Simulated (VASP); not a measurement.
Consider the following.

```
Re
1.0
    4.48591     0.00000     0.00000
    0.00000     2.77239     0.00000
    0.00000     0.00000    29.47309
Re
12
Direct
  0.25000   0.50000   0.30967
  0.75000   0.00000   0.28695
  0.25000   0.00000   0.39047
  0.75000   0.50000   0.36407
  0.25000   0.50000   0.47256
  0.75000   0.00000   0.44588
  0.25000   0.00000   0.55412
  0.75000   0.50000   0.52744
  0.25000   0.50000   0.63593
  0.75000   0.00000   0.60953
  0.25000   0.00000   0.71305
  0.75000   0.50000   0.69033
```

All values below come from PBE GGA, VASP's PBE PAW potentials (set 64) (plane waves; VASP 6.6.1). Settings: PREC = Normal, 400 eV cut-off, 6×10×1 Γ-centred mesh, first-order Methfessel-Paxton smearing of 0.10 eV, potentials Re.

Unless said otherwise, spin-orbit coupling is left out, though it shifts the bands of the heavy elements here.

Task: What does the run give for the energy per atom (σ→0), band gap (on the k-mesh) with the smallest direct gap where there is one?

Result: 
The band gap (on the k-mesh) is none (metal, semimetal or under 0.01 eV) and the energy per atom (σ→0) comes out as -12046 meV/atom.

Only differences to runs with the same potentials and settings are physical.

The cell is a thin slab with vacuum, built from Re (hcp): (100) face.
